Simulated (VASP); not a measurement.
Given:

```
Sr3AsN
1.0
    5.09567     0.00000     0.00000
    0.00000     5.09567     0.00000
    0.00000     0.00000     5.09567
Sr As N
3 1 1
Cartesian
  0.00000   2.54783   2.54783
  2.54783   0.00000   2.54783
  2.54783   2.54783   0.00000
  0.00000   0.00000   0.00000
  2.54783   2.54783   2.54783
```
Cell charge -0.5.

All values below come from PBE GGA, VASP's PBE PAW potentials (set 64) (plane waves; VASP). Numerical set-up: NELECT = 40.5, 520 eV cut-off, 4×4×4 Γ-centred mesh, Gaussian smearing of 0.050 eV, potentials Sr_sv As N.

The cell is charged, with a uniform compensating background.

Question: Give the stress tensor in GPa (positive for a compressed cell).

Answer: 
```
4.28  0.00  0.00
0.00  4.28  0.00
0.00  0.00  4.28
```
The pressure is its mean diagonal, 4.28 GPa.

The structure comes from a computed database's Sr3AsN entry (Pm-3m); how it stands against other phases isn't given here. The cell was not relaxed at this level. The run is one of a series of settings (NELECT = 40.5 against the base run), some of them coarse on purpose. VASP warned that the highest band is occupied, so more bands are needed.
